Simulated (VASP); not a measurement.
These are optB88-vdW, VASP's PBE PAW potentials (set 64) (plane waves; VASP) values and carry that method's errors.

VASP input:

File KPOINTS:
```
Automatic mesh
0
Gamma
7 7 4
0 0 0
```

### INCAR
```
ISIF = 3   ! ions, shape and volume
NELM = 100   ! most electronic steps
PARAM1 = 0.1833333333
SYSTEM = HfS2
NSW = 60
PARAM2 = 0.22
LCHARG = F
LREAL = F   ! projection in real space or not
AGGAC = 0.0
SIGMA = 0.05
GGA = BO
LASPH = T   ! aspherical one-centre terms
ENCUT = 480
EDIFFG = -0.02   ! ionic stop
ALGO = Normal   ! blocked Davidson
EDIFF = 1E-6   ! SCF stop (eV)
LWAVE = F
LMAXMIX = 6
IBRION = 2
ISMEAR = 0   ! Gaussian
LUSE_VDW = T
PREC = Accurate
```

POSCAR:
```
HfS2
1
    3.5967619161    -0.0000000000    -0.0000000000
   -1.7983809580     3.1148869809     0.0000000000
    0.0000000000    -0.0000000000     5.8049546292
Hf S
1 2
Direct
  0.0000000000   0.0000000000   0.0000000000
  0.3333330000   0.6666670000   0.2485035111
  0.6666670000   0.3333330000   0.7514964889
```

POTCAR, in this order: Hf_pv S (PBE.64 set). Program: vasp_std.

The resulting files:

File OSZICAR:
```
...
DAV:  11    -0.174141952273E+02   -0.73137E-04   -0.48909E-04  1169   0.145E-01    0.363E-01
DAV:  12    -0.174141572959E+02    0.37931E-04   -0.14111E-04  1078   0.668E-02    0.651E-02
DAV:  13    -0.174141575124E+02   -0.21657E-06   -0.65134E-06  1196   0.188E-02
   1 F= -.17414158E+02 E0= -.17414158E+02  d E =-.174142E+02
       N       E                     dE             d eps       ncg     rms          rms(c)
DAV:   1    -0.176529990861E+02   -0.23884E+00   -0.72190E+00   959   0.201E+01    0.805E+00
DAV:   2    -0.174659368755E+02    0.18706E+00   -0.46264E-01   945   0.463E+00    0.242E+00
DAV:   3    -0.174046510273E+02    0.61286E-01   -0.10932E-01  1008   0.223E+00    0.147E+00
DAV:   4    -0.173993206384E+02    0.53304E-02   -0.14257E-02  1218   0.862E-01    0.131E+00
DAV:   5    -0.173990893673E+02    0.23127E-03   -0.10155E-03  1111   0.191E-01    0.385E-01
DAV:   6    -0.173988655869E+02    0.22378E-03   -0.68459E-04  1076   0.182E-01    0.107E-01
DAV:   7    -0.173988685120E+02   -0.29251E-05   -0.34943E-05  1142   0.462E-02    0.285E-02
DAV:   8    -0.173988678477E+02    0.66432E-06   -0.47178E-06  1120   0.169E-02
   2 F= -.17398868E+02 E0= -.17398868E+02  d E =0.152897E-01
       N       E                     dE             d eps       ncg     rms          rms(c)
DAV:   1    -0.175197972220E+02   -0.12093E+00   -0.25147E+00   945   0.119E+01    0.460E+00
DAV:   2    -0.174535251346E+02    0.66272E-01   -0.15490E-01   938   0.267E+00    0.141E+00
DAV:   3    -0.174327353743E+02    0.20790E-01   -0.39845E-02  1001   0.137E+00    0.882E-01
DAV:   4    -0.174311413485E+02    0.15940E-02   -0.37374E-03  1218   0.452E-01    0.833E-01
DAV:   5    -0.174310170903E+02    0.12426E-03   -0.76999E-04  1075   0.147E-01    0.157E-01
DAV:   6    -0.174309253239E+02    0.91766E-04   -0.44555E-04  1052   0.130E-01    0.875E-02
DAV:   7    -0.174309243092E+02    0.10147E-05   -0.21349E-05  1169   0.353E-02    0.183E-02
DAV:   8    -0.174309248000E+02   -0.49080E-06   -0.27869E-06   904   0.135E-02
   3 F= -.17430925E+02 E0= -.17430925E+02  d E =-.167673E-01
       N       E                     dE             d eps       ncg     rms          rms(c)
DAV:   1    -0.174309411573E+02   -0.16848E-04   -0.49398E-04   952   0.167E-01    0.688E-02
DAV:   2    -0.174309280360E+02    0.13121E-04   -0.31664E-05  1001   0.380E-02    0.206E-02
DAV:   3    -0.174309240852E+02    0.39508E-05   -0.76918E-06  1036   0.189E-02    0.130E-02
DAV:   4    -0.174309239264E+02    0.15876E-06   -0.75012E-07   560   0.686E-03
   4 F= -.17430924E+02 E0= -.17430924E+02  d E =-.167664E-01
       N       E                     dE             d eps       ncg     rms          rms(c)
DAV:   1    -0.174319496322E+02   -0.10255E-02   -0.37226E-02   861   0.139E+00    0.266E-01
DAV:   2    -0.174315954324E+02    0.35420E-03   -0.26903E-03  1130   0.302E-01    0.119E-01
DAV:   3    -0.174315385523E+02    0.56880E-04   -0.16019E-04  1043   0.873E-02    0.768E-02
DAV:   4    -0.174315009858E+02    0.37566E-04   -0.55761E-05  1162   0.544E-02    0.275E-02
DAV:   5    -0.174314960331E+02    0.49528E-05   -0.85953E-06  1134   0.213E-02    0.213E-02
DAV:   6    -0.174314953788E+02    0.65423E-06   -0.98585E-07   490   0.781E-03
   5 F= -.17431495E+02 E0= -.17431495E+02  d E =-.571452E-03
       N       E                     dE             d eps       ncg     rms          rms(c)
DAV:   1    -0.174320441602E+02   -0.54813E-03   -0.31455E-02   861   0.127E+00    0.244E-01
DAV:   2    -0.174317467641E+02    0.29740E-03   -0.22649E-03  1115   0.277E-01    0.109E-01
DAV:   3    -0.174316990998E+02    0.47664E-04   -0.13436E-04  1036   0.801E-02    0.702E-02
DAV:   4    -0.174316675643E+02    0.31535E-04   -0.47029E-05  1162   0.500E-02    0.255E-02
DAV:   5    -0.174316634290E+02    0.41353E-05   -0.72342E-06  1120   0.195E-02    0.197E-02
DAV:   6    -0.174316628618E+02    0.56716E-06   -0.83076E-07   476   0.719E-03
   6 F= -.17431663E+02 E0= -.17431663E+02  d E =-.738935E-03
       N       E                     dE             d eps       ncg     rms          rms(c)
DAV:   1    -0.174319759679E+02   -0.31254E-03   -0.11919E-02   840   0.721E-01    0.155E-01
DAV:   2    -0.174318203389E+02    0.15563E-03   -0.61466E-04   840   0.188E-01    0.645E-02
DAV:   3    -0.174317735885E+02    0.46750E-04   -0.72886E-05   994   0.567E-02    0.276E-02
DAV:   4    -0.174317592969E+02    0.14292E-04   -0.35281E-05  1029   0.388E-02    0.202E-02
DAV:   5    -0.174317583224E+02    0.97445E-06   -0.11705E-06   819   0.887E-03
   7 F= -.17431758E+02 E0= -.17431758E+02  d E =-.954606E-04
       N       E                     dE             d eps       ncg     rms          rms(c)
DAV:   1    -0.174335753160E+02   -0.18160E-02   -0.96929E-02   840   0.206E+00    0.443E-01
DAV:   2    -0.174323111266E+02    0.12642E-02   -0.49974E-03   840   0.536E-01    0.184E-01
DAV:   3    -0.174319308751E+02    0.38025E-03   -0.58615E-04   994   0.161E-01    0.796E-02
DAV:   4    -0.174318153085E+02    0.11557E-03   -0.29381E-04  1029   0.112E-01    0.569E-02
DAV:   5    -0.174318105654E+02    0.47430E-05   -0.11337E-05  1309   0.256E-02    0.430E-02
DAV:   6    -0.174318083410E+02    0.22244E-05   -0.38465E-06   959   0.126E-02    0.405E-03
DAV:   7    -0.174318082449E+02    0.96064E-07   -0.32615E-07   462   0.416E-03
   8 F= -.17431808E+02 E0= -.17431808E+02  d E =-.145383E-03
       N       E                     dE             d eps       ncg     rms          rms(c)
DAV:   1    -0.174319838499E+02   -0.17551E-03   -0.86629E-03   840   0.614E-01    0.132E-01
DAV:   2    -0.174318702144E+02    0.11364E-03   -0.44787E-04   840   0.160E-01    0.537E-02
DAV:   3    -0.174318361111E+02    0.34103E-04   -0.53600E-05   980   0.485E-02    0.229E-02
DAV:   4    -0.174318266492E+02    0.94619E-05   -0.25094E-05  1036   0.327E-02    0.175E-02
DAV:   5    -0.174318268013E+02   -0.15210E-06   -0.80471E-07   616   0.745E-03
   9 F= -.17431827E+02 E0= -.17431827E+02  d E =-.163939E-03
       N       E                     dE             d eps       ncg     rms          rms(c)
DAV:   1    -0.174318621048E+02   -0.35456E-04   -0.10074E-03   840   0.195E-01    0.239E-02
DAV:   2    -0.174318573072E+02    0.47976E-05   -0.51462E-05   861   0.502E-02    0.216E-02
DAV:   3    -0.174318562209E+02    0.10863E-05   -0.29060E-06   986   0.111E-02    0.995E-03
DAV:   4    -0.174318556683E+02    0.55262E-06   -0.96105E-07   427   0.587E-03
  10 F= -.17431856E+02 E0= -.17431856E+02  d E =-.288670E-04
       N       E                     dE             d eps       ncg     rms          rms(c)
DAV:   1    -0.174319861688E+02   -0.12995E-03   -0.89186E-03   840   0.581E-01    0.713E-02
DAV:   2    -0.174319436449E+02    0.42524E-04   -0.45891E-04   847   0.149E-01    0.620E-02
DAV:   3    -0.174319334794E+02    0.10165E-04   -0.26542E-05  1103   0.335E-02    0.276E-02
DAV:   4    -0.174319285708E+02    0.49086E-05   -0.94035E-06  1029   0.171E-02    0.122E-02
DAV:   5    -0.174319277495E+02    0.82130E-06   -0.20607E-06   723   0.954E-03
  11 F= -.17431928E+02 E0= -.17431928E+02  d E =-.100948E-03
       N       E                     dE             d eps       ncg     rms          rms(c)
DAV:   1    -0.174322494300E+02   -0.32086E-03   -0.36027E-02   840   0.117E+00    0.144E-01
DAV:   2    -0.174320802909E+02    0.16914E-03   -0.18565E-03   847   0.301E-01    0.124E-01
DAV:   3    -0.174320389766E+02    0.41314E-04   -0.10651E-04  1096   0.673E-02    0.561E-02
DAV:   4    -0.174320187649E+02    0.20212E-04   -0.38624E-05  1029   0.346E-02    0.245E-02
DAV:   5    -0.174320156983E+02    0.30666E-05   -0.90235E-06  1078   0.191E-02    0.103E-02
DAV:   6    -0.174320153384E+02    0.35989E-06   -0.14222E-06   483   0.840E-03
  12 F= -.17432015E+02 E0= -.17432015E+02  d E =-.188537E-03
```

### OUTCAR
```
------------------------ aborting loop because EDIFF is reached ----------------------------------------
  FORCE on cell =-STRESS in cart. coord.  units (eV):
  Direction    XX          YY          ZZ          XY          YZ          ZX
  --------------------------------------------------------------------------------------
  Total       -0.0369051     -0.0369051     -0.0173941     -0.0000000      0.0000000      0.0000000
  in kB       -0.8792912     -0.8792911     -0.4144282     -0.0000000      0.0000000      0.0000000
  external PRESSURE =      -0.7243368 kB  Pullay stress =       0.0000000 kB
  volume of cell :       67.25
      direct lattice vectors                 reciprocal lattice vectors
     3.638679493  0.000000000  0.000000000     0.274824975  0.158670284 -0.000000000
    -1.819339746  3.151188660 -0.000000000    -0.000000000  0.317340568  0.000000000
     0.000000000 -0.000000000  5.864704615    -0.000000000  0.000000000  0.170511571
  FREE ENERGIE OF THE ION-ELECTRON SYSTEM (eV)
  ---------------------------------------------------
  free  energy   TOTEN  =       -17.4320153384 eV

  energy  without entropy=      -17.4320153384  energy(sigma->0) =      -17.43201534

 reached required accuracy - stopping structural energy minimisation
```
(Selected blocks of OUTCAR.)

### CONTCAR
```
HfS2
   1.00000000000000
     3.6386794929475137    0.0000000000006768    0.0000000000000001
    -1.8193397464225880    3.1511886599506784   -0.0000000000000001
     0.0000000000000001   -0.0000000000000001    5.8647046145037773
  Hf              S
     1     2
Direct
     0.0000000000000000    0.0000000000000000    0.0000000000000000
     0.3333330000000032    0.6666669999999968    0.2471998041109320
     0.6666669999999968    0.3333330000000032    0.7528001958890680
```

Energy and stress use the plane-wave basis of the starting cell.

The compound is HfS2 in the 1T layered structure. This run relaxes it. Symmetry was kept, so distortions that lower it aren't found. The start is the result of an earlier pass.
